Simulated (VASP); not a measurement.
# NaB3 (Pm-3m) in VASP: notebook

The runs below take NaB3 through single point, relaxation of cell and atoms, with PBE.

Program: VASP 6.6.1. These are calculated values, not measurements. Logs are shortened: lines on timing, memory, paths and dates and some standing lists are left out, and cuts for length are marked.

## Step 1: The cell of the first run

Symmetry: Pm-3m, No. 221, cubic system. The conventional cell has a = 3.296 Å, b = 3.296 Å, c = 3.296 Å, α = 90.00°, β = 90.00°, γ = 90.00°. Na (site symmetry m-3m) is surrounded by 12 B at 2.33 Å. Around B (site symmetry 4/mmm) lie 4 Na at 2.33 Å and 8 B at 2.33 Å.

The cell was built by a generator and needn't be a form met in nature.

## Step 2: Single point, PBE (species swapped into the TaIr3 type (Pm-3m, No. 221))

INCAR

```
ALGO = Fast ; EDIFF = 1E-6
ENCUT = 520 ; GGA = PE
ISIF = 2 ; ISMEAR = 0
LASPH = True ; LCHARG = True
LELF = True ; LREAL = False
LVHAR = True ; LWAVE = False
NBANDS = 16 ; NELM = 100
PREC = Accurate ; SIGMA = 0.1
```

KPOINTS

```
k-points
0
Gamma
  14 14 14
```

POSCAR

```
NaB3
1.0
    3.2955027371      0.0000000000      0.0000000000
    0.0000000000      3.2955027371      0.0000000000
    0.0000000000      0.0000000000      3.2955027371
Na B
1 3
Direct
    0.0000000000      0.0000000000      0.0000000000
    0.0000000000      0.5000000000      0.5000000000
    0.5000000000      0.0000000000      0.5000000000
    0.5000000000      0.5000000000      0.0000000000
```

Potentials or basis: VASP PAW PBE potentials, release 64 (Na_pv, B).

Command:

```
$ cat potpaw_PBE.64/Na_pv/POTCAR potpaw_PBE.64/B/POTCAR > POTCAR
$ mpirun -np 1 vasp_std > vasp.out
```

OUTCAR:

```text
EDIFF = 1E-6
   ENCUT = 520
   GGA = PE
   ISIF = 2
   ISMEAR = 0
   LASPH = True
   LREAL = False
   NELM = 100
   PREC = Accurate

 ion  position               nearest neighbor table
   1  0.000  0.000  0.000-   2 2.33   3 2.33   4 2.33   2 2.33   3 2.33   2 2.33   4 2.33   2 2.33
                             3 2.33   4 2.33   3 2.33   4 2.33
   2  0.000  0.500  0.500-   1 2.33   1 2.33   1 2.33   1 2.33
   3  0.500  0.000  0.500-   1 2.33   1 2.33   1 2.33   1 2.33
   4  0.500  0.500  0.000-   1 2.33   1 2.33   1 2.33   1 2.33

  LATTYP: Found a simple cubic cell.
 ALAT       =     3.2955027371

  Lattice vectors:

 A1 = (   3.2955027371,   0.0000000000,   0.0000000000)
 A2 = (   0.0000000000,   3.2955027371,   0.0000000000)
 A3 = (   0.0000000000,   0.0000000000,   3.2955027371)

Analysis of symmetry for initial positions (statically):
=====================================================================
 Subroutine PRICEL returns:
 Original cell was already a primitive cell.

 Routine SETGRP: Setting up the symmetry group for a
 simple cubic supercell.

 Subroutine GETGRP returns: Found 48 space group operations
 (whereof 48 operations were pure point group operations)
 out of a pool of 48 trial point group operations.

The static configuration has the point symmetry O_h .

Analysis of symmetry for dynamics (positions and initial velocities):
=====================================================================
 Subroutine PRICEL returns:
 Original cell was already a primitive cell.

 Routine SETGRP: Setting up the symmetry group for a
 simple cubic supercell.

 Subroutine GETGRP returns: Found 48 space group operations
 (whereof 48 operations were pure point group operations)
 out of a pool of 48 trial point group operations.

The dynamic configuration has the point symmetry O_h .

 Subroutine INISYM returns: Found 48 space group operations
 (whereof 48 operations are pure point group operations),
 and found     1 'primitive' translations

----------------------------------------------------------------------------------------

                                     Primitive cell

  volume of cell :      35.7903

  direct lattice vectors                    reciprocal lattice vectors
     3.295502737  0.000000000  0.000000000     0.303443838  0.000000000  0.000000000
     0.000000000  3.295502737  0.000000000     0.000000000  0.303443838  0.000000000
[... 92 lines left out ...]
   NSW    =      0    number of steps for IOM
   IBRION =     -1    ionic relax: 0-MD 1-quasi-New 2-CG
   NFREE  =      0    steps in history (QN), initial steepest desc. (CG)
   ISIF   =      2    stress and relaxation
   ISYM   =      2    0-nonsym 1-usesym 2-fastsym
   POTIM  = 0.5000    time-step for ionic-motion
   TEBEG  =    0.0;   TEEND  =   0.0 temperature during run
   PSTRESS=    0.0 pullay stress
   NELECT =      16.0000    total number of electrons
   NUPDOWN=      -1.0000    fix difference up-down
   EMIN   =  10.00;   EMAX   =-10.00  energy-range for DOS
   EFERMI =   0.00;   METHOD = LEGACY
   ISMEAR =     0;   SIGMA  =   0.10  broadening in eV -4-tet -1-fermi 0-gaus
   EFERMI_NEDOS =   21; number of points for ismear=-14 and -15
   IALGO  =     68    algorithm
   IMIX   =      4    mixing-type and parameters
     AMIX     =   0.40;   BMIX     =  1.00
     AMIX_MAG =   1.60;   BMIX_MAG =  1.00
  volume/ion in A,a.u.               =       8.95        60.38
  Fermi-wavevector in a.u.,A,eV,Ry     =   1.251776  2.365513 21.319542  1.566942
  Thomas-Fermi vector in A             =   2.385707
   LORBIT       =      0    0 simple, 1 ext, 2 COOP (PROOUT), +10 PAW based schemes
   GGA     = PE    functional components
   LHFCALC =     F    Hartree Fock is set to
   AEXX    =    0.0000 exact exchange contribution
   IVDW    =     0    specifies the selected vdW correction
   LEPSILON=     F    determine dielectric tensor
   LRPA    =     F    only Hartree local field effects (RPA)
 non-spin polarized calculation
 RMM-DIIS sequential band-by-band and
 Gauss-broadening in eV      SIGMA  =   0.10
  energy-cutoff  :      520.00
  volume of cell :       35.79
 maximum number of plane-waves:       992
 NGX is ok and might be reduce to    28
   NGX = 13   NGY = 13   NGZ = 13

 number of electron      15.9999994 magnetization

 Free energy of the ion-electron system (eV)
  ---------------------------------------------------
  ext. energy  EPLUGINS =         0.00000000
  ---------------------------------------------------
  free energy    TOTEN  =       -14.10813550 eV

  energy without entropy =      -14.10345351  energy(sigma->0) =      -14.10579450

 E-fermi :   5.4190     XC(G=0): -11.4146

 val. band max:        5.4096597811   @ k =   0.3571   0.2857   0.2143
 cond. band min:       5.4192693531   @ k =   0.2857   0.0000   0.0000
 fundamental gap:      0.0096095720
 Fermi energy:         5.4190157645

 k-point     1 :       0.0000    0.0000    0.0000
  band No.  band energies     occupation
      1     -17.2759      2.00000
      2     -17.2759      2.00000
      3     -17.2759      2.00000
      4      -7.0832      2.00000
      5       2.8436      2.00000
      6       2.8436      2.00000
[... 433 lines left out ...]
      3     -17.2522      2.00000
      4      -5.0680      2.00000
      5      -1.5656      2.00000
      6       1.2301      2.00000
[... 8 lines left out ...]
     15      13.7523      0.00000
     16      18.3800      0.00000

 [... further k-points ...]

------------------------ aborting loop because EDIFF is reached ----------------------------------------

  FORCE on cell =-STRESS in cart. coord.  units (eV):
  Direction    XX          YY          ZZ          XY          YZ          ZX
  --------------------------------------------------------------------------------------
  -------------------------------------------------------------------------------------
  Total        0.0837461      0.0837461      0.0837461      0.0000000      0.0000000     -0.0000000
  in kB        3.7489565      3.7489565      3.7489565      0.0000000      0.0000000     -0.0000000
  external PRESSURE =       3.7489565 kB  Pullay stress =       0.0000000 kB

 VOLUME and BASIS-vectors are now :
 -----------------------------------------------------------------------------
  energy-cutoff  :      520.00
  volume of cell :       35.79
      direct lattice vectors                 reciprocal lattice vectors
     3.295502737  0.000000000  0.000000000     0.303443838  0.000000000  0.000000000
     0.000000000  3.295502737  0.000000000     0.000000000  0.303443838  0.000000000
     0.000000000  0.000000000  3.295502737     0.000000000  0.000000000  0.303443838

 POSITION                                       TOTAL-FORCE (eV/Angst)
 -----------------------------------------------------------------------------------
      0.00000      0.00000      0.00000         0.000000      0.000000      0.000000
      0.00000      1.64775      1.64775         0.000000      0.000000      0.000000
      1.64775      0.00000      1.64775         0.000000      0.000000      0.000000
      1.64775      1.64775      0.00000         0.000000      0.000000      0.000000
 -----------------------------------------------------------------------------------
    total drift:                               -0.000000     -0.000000     -0.000000

  FREE ENERGIE OF THE ION-ELECTRON SYSTEM (eV)
  ---------------------------------------------------
  free  energy   TOTEN  =       -14.1081355029 eV

  energy  without entropy=      -14.1034535064  energy(sigma->0) =      -14.10579450
```

OSZICAR:

```text
N       E                     dE             d eps       ncg     rms          rms(c)
DAV:   1     0.786913163018E+02    0.78691E+02   -0.76111E+03  3888   0.108E+03
DAV:   2    -0.106706329694E+02   -0.89362E+02   -0.82533E+02  4784   0.288E+02
DAV:   3    -0.141444214643E+02   -0.34738E+01   -0.34224E+01  4544   0.474E+01
DAV:   4    -0.141737443727E+02   -0.29323E-01   -0.29311E-01  4232   0.454E+00
DAV:   5    -0.141739503376E+02   -0.20596E-03   -0.20596E-03  4456   0.396E-01    0.194E+00
RMM:   6    -0.141307183302E+02    0.43232E-01   -0.15924E-02  4621   0.108E+00    0.119E+00
RMM:   7    -0.141083627590E+02    0.22356E-01   -0.48852E-02  5628   0.171E+00    0.130E-01
RMM:   8    -0.141081735027E+02    0.18926E-03   -0.37397E-03  4437   0.536E-01    0.444E-02
RMM:   9    -0.141081254023E+02    0.48100E-04   -0.71778E-04  4992   0.324E-01    0.235E-02
RMM:  10    -0.141081345686E+02   -0.91663E-05   -0.14326E-04  5428   0.123E-01    0.115E-02
RMM:  11    -0.141081358929E+02   -0.13243E-05   -0.23488E-05  4928   0.585E-02    0.417E-03
RMM:  12    -0.141081355029E+02    0.39005E-06   -0.62821E-06  4673   0.272E-02
   1 F= -.14108136E+02 E0= -.14105795E+02  d E =-.468200E-02
```

Run time: 33 s. Hardware: 1 thread of AMD EPYC 9R45 (Zen 5), shared host; peak memory 0.16 GiB.

Results:

* Free energy: -14.1081 eV
* Pressure: 0.4 GPa
* Band gap on the k mesh: none (metal or under the smearing width)

## Step 3: Relaxation of cell and atoms, PBE (species swapped into the TaIr3 type (Pm-3m, No. 221))

INCAR

```
SYSTEM = NaB3
PREC = Accurate
ENCUT = 600
EDIFF = 1E-7
ISMEAR = 0
SIGMA = 0.1
LREAL = .False.
LASPH = .True.
NELM = 100
ALGO = Fast
ISIF = 3
LWAVE = .False.
LCHARG = .False.
GGA = PE
IBRION = 2
NSW = 100
EDIFFG = -0.01
```

KPOINTS

```
Automatic mesh
0
Gamma
  14 14 14
  0 0 0
```

POSCAR

```
NaB3
1.0
    3.2970012966      0.0000000000      0.0000000000
    0.0000000000      3.2970012966      0.0000000000
    0.0000000000      0.0000000000      3.2970012966
Na B
1 3
Direct
    0.0000000000      0.0000000000      0.0000000000
    0.0000000000      0.5000000000      0.5000000000
    0.5000000000      0.0000000000      0.5000000000
    0.5000000000      0.5000000000      0.0000000000
```

Potentials or basis: VASP PAW PBE potentials, release 64 (Na_pv, B).

Command:

```
$ cat potpaw_PBE.64/Na_pv/POTCAR potpaw_PBE.64/B/POTCAR > POTCAR
$ mpirun -np 1 vasp_std > vasp.out
```

OUTCAR:

```text
SYSTEM = NaB3
   PREC = Accurate
   ENCUT = 600
   EDIFF = 1E-7
   ISMEAR = 0
   LREAL = .False.
   LASPH = .True.
   NELM = 100
   ISIF = 3
   GGA = PE
   IBRION = 2
   NSW = 100
   EDIFFG = -0.01

 ion  position               nearest neighbor table
   1  0.000  0.000  0.000-   2 2.33   3 2.33   4 2.33   2 2.33   3 2.33   2 2.33   4 2.33   2 2.33
                             3 2.33   4 2.33   3 2.33   4 2.33
   2  0.000  0.500  0.500-   1 2.33   1 2.33   1 2.33   1 2.33
[... 566 lines left out ...]
  Direction    XX          YY          ZZ          XY          YZ          ZX
  --------------------------------------------------------------------------------------
  -------------------------------------------------------------------------------------
  Total        0.0391278      0.0391278      0.0391278     -0.0000000     -0.0000000     -0.0000000
  in kB        1.7491983      1.7491983      1.7491983     -0.0000000     -0.0000000     -0.0000000
  external PRESSURE =       1.7491983 kB  Pullay stress =       0.0000000 kB

 VOLUME and BASIS-vectors are now :
 -----------------------------------------------------------------------------
  energy-cutoff  :      600.00
  volume of cell :       35.84
      direct lattice vectors                 reciprocal lattice vectors
     3.297001297  0.000000000  0.000000000     0.303305917  0.000000000  0.000000000
     0.000000000  3.297001297  0.000000000     0.000000000  0.303305917  0.000000000
     0.000000000  0.000000000  3.297001297     0.000000000  0.000000000  0.303305917

 POSITION                                       TOTAL-FORCE (eV/Angst)
 -----------------------------------------------------------------------------------
      0.00000      0.00000      0.00000         0.000000      0.000000      0.000000
      0.00000      1.64850      1.64850         0.000000      0.000000      0.000000
      1.64850      0.00000      1.64850         0.000000      0.000000      0.000000
      1.64850      1.64850      0.00000         0.000000      0.000000      0.000000
 -----------------------------------------------------------------------------------
    total drift:                               -0.000000     -0.000000     -0.000000

  FREE ENERGIE OF THE ION-ELECTRON SYSTEM (eV)
  ---------------------------------------------------
  free  energy   TOTEN  =       -14.1092595278 eV

  energy  without entropy=      -14.1045871218  energy(sigma->0) =      -14.10692332

 reached required accuracy - stopping structural energy minimisation
```

OSZICAR:

```text
N       E                     dE             d eps       ncg     rms          rms(c)
DAV:   1     0.793594688099E+02    0.79359E+02   -0.88846E+03  2916   0.160E+03
DAV:   2    -0.950477153560E+01   -0.88864E+02   -0.83483E+02  3032   0.331E+02
DAV:   3    -0.140600513128E+02   -0.45553E+01   -0.42376E+01  3644   0.644E+01
DAV:   4    -0.141711577757E+02   -0.11111E+00   -0.10947E+00  3540   0.842E+00
DAV:   5    -0.141742375414E+02   -0.30798E-02   -0.30763E-02  3756   0.119E+00    0.194E+00
RMM:   6    -0.141314606633E+02    0.42777E-01   -0.19384E-02  2984   0.151E+00    0.119E+00
RMM:   7    -0.141090951220E+02    0.22366E-01   -0.58929E-02  2916   0.236E+00    0.112E-01
RMM:   8    -0.141090866054E+02    0.85166E-05   -0.58628E-03  3269   0.103E+00    0.418E-02
RMM:   9    -0.141092445885E+02   -0.15798E-03   -0.23097E-03  3287   0.528E-01    0.267E-02
RMM:  10    -0.141092684590E+02   -0.23871E-04   -0.34704E-04  3413   0.210E-01    0.236E-02
RMM:  11    -0.141092635830E+02    0.48759E-05   -0.75042E-05  3163   0.124E-01    0.130E-02
RMM:  12    -0.141092596892E+02    0.38938E-05   -0.19210E-05  3103   0.489E-02    0.417E-03
RMM:  13    -0.141092596853E+02    0.39253E-08   -0.46863E-06  3330   0.275E-02    0.279E-03
RMM:  14    -0.141092594815E+02    0.20385E-06   -0.12039E-06  3164   0.140E-02    0.160E-03
RMM:  15    -0.141092595278E+02   -0.46359E-07   -0.28328E-07  2321   0.627E-03
   1 F= -.14109260E+02 E0= -.14106923E+02  d E =-.141093E+02
```

CONTCAR:

```text
NaB3
   1.00000000000000
     3.2970012966000000    0.0000000000000000    0.0000000000000000
     0.0000000000000000    3.2970012966000000    0.0000000000000000
     0.0000000000000000    0.0000000000000000    3.2970012966000000
  Na              B
     1     3
Direct
     0.0000000000000000    0.0000000000000000    0.0000000000000000
     0.0000000000000000    0.5000000000000000    0.5000000000000000
     0.5000000000000000    0.0000000000000000    0.5000000000000000
     0.5000000000000000    0.5000000000000000    0.0000000000000000

  0.00000000E+00  0.00000000E+00  0.00000000E+00
  0.00000000E+00  0.00000000E+00  0.00000000E+00
  0.00000000E+00  0.00000000E+00  0.00000000E+00
  0.00000000E+00  0.00000000E+00  0.00000000E+00
```

Wall time 31 s (1 thread of AMD EPYC 9R45 (Zen 5), shared host); peak memory 0.16 GiB.

What came out:

- Free energy: -14.1093 eV
- Pressure after relaxing: 0.2 GPa
- Band gap on the k mesh: none (metal or under the smearing width)

Final structure:
```xyz
4
Lattice="3.2970 0.0000 0.0000 0.0000 3.2970 0.0000 0.0000 0.0000 3.2970" Properties=species:S:1:pos:R:3 pbc="T T T"
Na    0.0000    0.0000    0.0000
B     0.0000    1.6485    1.6485
B     1.6485    0.0000    1.6485
B     1.6485    1.6485    0.0000
```

Caveat: the relaxation stopped at its first step, so nothing moved.
